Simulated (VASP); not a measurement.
Method: PBEsol GGA, VASP's PBE PAW potentials (set 64) (plane waves; VASP 6.6.1).

VASP ran on this input.

File POSCAR:
```
KNbO3
3.3826090
  0.8660253077   0.5000001478   0.7101287793
 -0.8660253077   0.5000001478   0.7101287793
  0.0000000000  -1.0000000000   0.7101287793
K Nb O
1 1 3
Cartesian
  0.0000000000   0.0000002917   2.1021161112
  0.0000000000   0.0000001469   1.0586741867
  0.4316183531   0.2491952128   1.3562039427
 -0.4316183531   0.2491952128   1.3562039427
 -0.0000000000  -0.4983898609   1.3562039427
```

### INCAR
```
ALGO = Normal
EDIFF = 1E-6
ENCUT = 400
GGA = PS
ISIF = 2
ISMEAR = -1
LASPH = .True.
LCHARG = .False.
LMAXMIX = 4
LREAL = .False.
LWAVE = .False.
NELM = 100
PREC = Accurate
SIGMA = 0.05
SYSTEM = KNbO3
```

KPOINTS:
```
kpoints
0
gamma
7 7 7
```

POTCAR, in this order: K_sv Nb_sv O (PBE.64 set). Program: vasp_std.

What VASP printed:

File OSZICAR:
```
       N       E                     dE             d eps       ncg     rms          rms(c)
DAV:   1     0.324090947013E+03    0.32409E+03   -0.19837E+04  2112   0.137E+03
DAV:   2    -0.264102493477E+02   -0.35050E+03   -0.34475E+03  2752   0.462E+02
DAV:   3    -0.485001552279E+02   -0.22090E+02   -0.22039E+02  3600   0.106E+02
DAV:   4    -0.492265736925E+02   -0.72642E+00   -0.72584E+00  3320   0.163E+01
DAV:   5    -0.492414888032E+02   -0.14915E-01   -0.14915E-01  3192   0.192E+00    0.180E+01
DAV:   6    -0.409015958603E+02    0.83399E+01   -0.55917E+01  3160   0.475E+01    0.891E+00
DAV:   7    -0.404801460741E+02    0.42145E+00   -0.60282E+00  2968   0.155E+01    0.413E+00
DAV:   8    -0.404624732613E+02    0.17673E-01   -0.10636E+00  3832   0.799E+00    0.194E+00
DAV:   9    -0.404053078614E+02    0.57165E-01   -0.29645E-01  3024   0.402E+00    0.700E-01
DAV:  10    -0.404063333463E+02   -0.10255E-02   -0.29829E-02  3016   0.127E+00    0.158E-01
DAV:  11    -0.404060754480E+02    0.25790E-03   -0.31962E-03  3192   0.356E-01    0.623E-02
DAV:  12    -0.404060897152E+02   -0.14267E-04   -0.18530E-04  3280   0.922E-02    0.386E-02
DAV:  13    -0.404061118845E+02   -0.22169E-04   -0.60924E-05  3368   0.580E-02    0.100E-02
DAV:  14    -0.404061101502E+02    0.17343E-05   -0.12047E-05  3136   0.263E-02    0.369E-03
DAV:  15    -0.404061099382E+02    0.21203E-06   -0.44462E-07  1872   0.501E-03
   1 F= -.40406110E+02 E0= -.40406110E+02  d E =-.387774E-09
```

### OUTCAR
```
------------------------ aborting loop because EDIFF is reached ----------------------------------------
  FORCE on cell =-STRESS in cart. coord.  units (eV):
  Direction    XX          YY          ZZ          XY          YZ          ZX
  --------------------------------------------------------------------------------------
  Total       -8.9354617     -8.9354654     -8.4605162     -0.0000000     -0.0000012      0.0000000
  in kB     -200.4856003   -200.4856843   -189.8292141     -0.0000000     -0.0000263      0.0000000
  external PRESSURE =    -196.9334996 kB  Pullay stress =       0.0000000 kB
  volume of cell :       71.41
      direct lattice vectors                 reciprocal lattice vectors
     2.929425000  1.691305000  2.402088000     0.170681960  0.098543255  0.138768147
    -2.929425000  1.691305000  2.402088000    -0.170681960  0.098543255  0.138768147
     0.000000000 -3.382609000  2.402088000     0.000000000 -0.197086510  0.138768188
 POSITION                                       TOTAL-FORCE (eV/Angst)
 -----------------------------------------------------------------------------------
      0.00000      0.00000      7.11064         0.000000      0.000000      0.021989
      0.00000      0.00000      3.58108         0.000000      0.000000      1.020423
      1.46000      0.84293      4.58751        -0.709163     -0.409436     -0.347471
     -1.46000      0.84293      4.58751         0.709163     -0.409436     -0.347471
      0.00000     -1.68586      4.58751         0.000000      0.818871     -0.347471
 -----------------------------------------------------------------------------------
    total drift:                               -0.000000     -0.000011      0.002630
  FREE ENERGIE OF THE ION-ELECTRON SYSTEM (eV)
  ---------------------------------------------------
  free  energy   TOTEN  =       -40.4061099382 eV

  energy  without entropy=      -40.4061099378  energy(sigma->0) =      -40.40610994
```
(Selected blocks of OUTCAR.)

At this cut-off the stress carries a Pulay error, which pulls relaxed volumes low.

The structure comes from a computed database's KNbO3 entry (R3m); how it stands against other phases isn't given here. The cell was not relaxed at this level.
